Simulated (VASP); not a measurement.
Here is the system:

```yaml
crystal:
  lattice:
    - [3.83243, 0.00000, 0.00000]
    - [-1.91622, 3.31898, 0.00000]
    - [0.00000, 0.00000, 6.33159]
  atoms:
    - { symbol: Si, position: [0.33333, 0.66667, 0.06283] }
    - { symbol: Si, position: [0.66667, 0.33333, 0.93717] }
    - { symbol: Si, position: [0.66667, 0.33333, 0.56283] }
    - { symbol: Si, position: [0.33333, 0.66667, 0.43717] }
```

Method: r2SCAN meta-GGA, VASP's PBE PAW potentials (set 64) (plane waves; VASP). Numerical set-up: 400 eV cut-off, 8×8×4 Γ-centred mesh, tetrahedra with Blöchl corrections, potentials Si.

Problem. Tabulate the total density of states (states/eV per cell) against energy (eV; zero at the valence-band maximum or, without a gap, the Fermi level).

Solution. 
```json
[
 {"E (eV)": "-9.95", "DOS (states/eV)": "1.41"},
 {"E (eV)": "-9.74", "DOS (states/eV)": "1.27"},
 {"E (eV)": "-9.52", "DOS (states/eV)": "1.11"},
 {"E (eV)": "-9.20", "DOS (states/eV)": "1.06"},
 {"E (eV)": "-8.99", "DOS (states/eV)": "1.48"},
 {"E (eV)": "-8.77", "DOS (states/eV)": "0.84"},
 {"E (eV)": "-8.56", "DOS (states/eV)": "0.17"},
 {"E (eV)": "-8.34", "DOS (states/eV)": "0.01"},
 {"E (eV)": "-8.02", "DOS (states/eV)": "0.75"},
 {"E (eV)": "-7.80", "DOS (states/eV)": "1.25"},
 {"E (eV)": "-7.59", "DOS (states/eV)": "1.61"},
 {"E (eV)": "-7.37", "DOS (states/eV)": "1.39"},
 {"E (eV)": "-7.16", "DOS (states/eV)": "1.29"},
 {"E (eV)": "-6.84", "DOS (states/eV)": "1.18"},
 {"E (eV)": "-6.62", "DOS (states/eV)": "1.19"},
 {"E (eV)": "-6.41", "DOS (states/eV)": "1.19"},
 {"E (eV)": "-6.19", "DOS (states/eV)": "1.08"},
 {"E (eV)": "-5.98", "DOS (states/eV)": "0.93"},
 {"E (eV)": "-5.65", "DOS (states/eV)": "0.74"},
 {"E (eV)": "-5.44", "DOS (states/eV)": "0.68"},
 {"E (eV)": "-5.22", "DOS (states/eV)": "0.71"},
 {"E (eV)": "-5.01", "DOS (states/eV)": "1.04"},
 {"E (eV)": "-4.79", "DOS (states/eV)": "1.38"},
 {"E (eV)": "-4.47", "DOS (states/eV)": "1.72"},
 {"E (eV)": "-4.26", "DOS (states/eV)": "1.61"},
 {"E (eV)": "-4.04", "DOS (states/eV)": "1.70"},
 {"E (eV)": "-3.83", "DOS (states/eV)": "2.22"},
 {"E (eV)": "-3.61", "DOS (states/eV)": "2.08"},
 {"E (eV)": "-3.29", "DOS (states/eV)": "2.45"},
 {"E (eV)": "-3.07", "DOS (states/eV)": "2.67"},
 {"E (eV)": "-2.86", "DOS (states/eV)": "2.48"},
 {"E (eV)": "-2.64", "DOS (states/eV)": "2.46"},
 {"E (eV)": "-2.32", "DOS (states/eV)": "4.14"},
 {"E (eV)": "-2.11", "DOS (states/eV)": "2.68"},
 {"E (eV)": "-1.89", "DOS (states/eV)": "2.27"},
 {"E (eV)": "-1.68", "DOS (states/eV)": "1.90"},
 {"E (eV)": "-1.46", "DOS (states/eV)": "1.48"},
 {"E (eV)": "-1.14", "DOS (states/eV)": "0.94"},
 {"E (eV)": "-0.92", "DOS (states/eV)": "0.62"},
 {"E (eV)": "-0.71", "DOS (states/eV)": "0.39"},
 {"E (eV)": "-0.49", "DOS (states/eV)": "0.25"},
 {"E (eV)": "-0.28", "DOS (states/eV)": "0.12"},
 {"E (eV)": "0.04", "DOS (states/eV)": "0.00"},
 {"E (eV)": "0.26", "DOS (states/eV)": "0.00"},
 {"E (eV)": "0.47", "DOS (states/eV)": "0.00"},
 {"E (eV)": "0.69", "DOS (states/eV)": "0.02"},
 {"E (eV)": "0.90", "DOS (states/eV)": "0.27"},
 {"E (eV)": "1.23", "DOS (states/eV)": "0.83"},
 {"E (eV)": "1.44", "DOS (states/eV)": "1.36"},
 {"E (eV)": "1.66", "DOS (states/eV)": "2.19"},
 {"E (eV)": "1.87", "DOS (states/eV)": "3.47"},
 {"E (eV)": "2.09", "DOS (states/eV)": "2.65"},
 {"E (eV)": "2.41", "DOS (states/eV)": "1.96"},
 {"E (eV)": "2.62", "DOS (states/eV)": "2.84"},
 {"E (eV)": "2.84", "DOS (states/eV)": "2.59"},
 {"E (eV)": "3.05", "DOS (states/eV)": "2.26"},
 {"E (eV)": "3.27", "DOS (states/eV)": "2.86"},
 {"E (eV)": "3.59", "DOS (states/eV)": "3.15"},
 {"E (eV)": "3.81", "DOS (states/eV)": "2.93"},
 {"E (eV)": "4.02", "DOS (states/eV)": "2.14"}
]
```
Within 2 eV below the valence-band maximum the largest weight inside VASP's projection spheres is Si p.

The structure comes from a computed database's Si entry (P6_3/mmc); how it stands against other phases isn't given here. It was relaxed first.
